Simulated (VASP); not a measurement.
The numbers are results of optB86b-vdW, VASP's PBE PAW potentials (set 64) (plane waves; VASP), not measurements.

Input for VASP

**INCAR**
```
AGGAC=0.0
ALGO=Normal
EDIFF=1E-7
ENCUT=520
GGA=MK
ISIF=2
ISMEAR=0
LASPH=.True.
LCHARG=.False.
LREAL=.False.
LUSE_VDW=.True.
LWAVE=.False.
NELM=100
PARAM1=0.1234
PARAM2=1.0
PREC=Accurate
SIGMA=0.05
SYSTEM=MgO
```

**KPOINTS**
```
Automatic mesh
0
Gamma
11 11 11
0 0 0
```

**POSCAR**
```
MgO
2.9238740
  0.0000000000   0.7071066898   0.7071066898
  0.7071066898   0.0000000000   0.7071066898
  0.7071066898   0.7071066898   0.0000000000
Mg O
1 1
Cartesian
  0.0000000000   0.0000000000   0.0000000000
  0.7071066898   0.7071066898   0.7071066898
```

POTCAR, in this order: Mg O (PBE.64 set). Program: vasp_std.

The resulting files:

**OUTCAR**
```
 ion  position               nearest neighbor table
   1  0.000  0.000  0.000-   2 2.07   2 2.07   2 2.07   2 2.07   2 2.07   2 2.07
   2  0.500  0.500  0.500-   1 2.07   1 2.07   1 2.07   1 2.07   1 2.07   1 2.07
  LATTYP: Found a face centered cubic cell.
 ALAT       =     4.1349817310
 Subroutine PRICEL returns:
 Original cell was already a primitive cell.
 Subroutine GETGRP returns: Found 48 space group operations
The static configuration has the point symmetry O_h .
The dynamic configuration has the point symmetry O_h .
 Subroutine INISYM returns: Found 48 space group operations
 Subroutine IBZKPT returns following result:
 Found     56 irreducible k-points:

 Following reciprocal coordinates:
            Coordinates               Weight
  0.000000  0.000000  0.000000      1.000000
  0.090909  0.000000  0.000000      8.000000
  0.181818  0.000000  0.000000      8.000000
  0.272727  0.000000  0.000000      8.000000
  0.363636  0.000000  0.000000      8.000000
  0.454545  0.000000  0.000000      8.000000
  0.090909  0.090909  0.000000      6.000000
  0.181818  0.090909  0.000000     24.000000
  0.272727  0.090909  0.000000     24.000000
...
```

OSZICAR:
```
       N       E                     dE             d eps       ncg     rms          rms(c)
DAV:   1     0.142056010858E+02    0.14206E+02   -0.49177E+03  1080   0.887E+02
DAV:   2    -0.104342768398E+02   -0.24640E+02   -0.23866E+02  1080   0.139E+02
DAV:   3    -0.107370610483E+02   -0.30278E+00   -0.30278E+00  1144   0.171E+01
DAV:   4    -0.107375435665E+02   -0.48252E-03   -0.48252E-03  1280   0.596E-01
DAV:   5    -0.107375438354E+02   -0.26895E-06   -0.26895E-06  1144   0.941E-03    0.728E+00
DAV:   6    -0.918009734917E+01    0.15574E+01   -0.97146E+00   896   0.224E+01    0.220E+00
DAV:   7    -0.916670713858E+01    0.13390E-01   -0.32717E-02   960   0.235E+00    0.130E+00
DAV:   8    -0.916150574533E+01    0.52014E-02   -0.22795E-02   912   0.228E+00    0.138E-01
DAV:   9    -0.916146241343E+01    0.43332E-04   -0.35057E-04  1368   0.168E-01    0.648E-02
DAV:  10    -0.916155529897E+01   -0.92886E-04   -0.10733E-04   928   0.111E-01    0.422E-03
DAV:  11    -0.916155530560E+01   -0.66302E-08   -0.79422E-07  1296   0.823E-03
   1 F= -.91615553E+01 E0= -.91615553E+01  d E =-.802037E-13
```

**OUTCAR**
```
------------------------ aborting loop because EDIFF is reached ----------------------------------------
  FORCE on cell =-STRESS in cart. coord.  units (eV):
  Direction    XX          YY          ZZ          XY          YZ          ZX
  --------------------------------------------------------------------------------------
  Total        1.2367911      1.2367911      1.2367911      0.0000000      0.0000000      0.0000000
  in kB      112.1104622    112.1104622    112.1104622      0.0000000      0.0000000      0.0000000
  external PRESSURE =     112.1104622 kB  Pullay stress =       0.0000000 kB
  volume of cell :       17.68
      direct lattice vectors                 reciprocal lattice vectors
     0.000000000  2.067490865  2.067490865    -0.241839037  0.241839037  0.241839037
     2.067490865  0.000000000  2.067490865     0.241839037 -0.241839037  0.241839037
     2.067490865  2.067490865  0.000000000     0.241839037  0.241839037 -0.241839037
  FREE ENERGIE OF THE ION-ELECTRON SYSTEM (eV)
  ---------------------------------------------------
  free  energy   TOTEN  =        -9.1615553056 eV

  energy  without entropy=       -9.1615553056  energy(sigma->0) =       -9.16155531
```
(Selected blocks of OUTCAR.)

The compound is MgO in the rock salt structure. This cell is one point of a volume scan, at 0.94 of the reference volume.
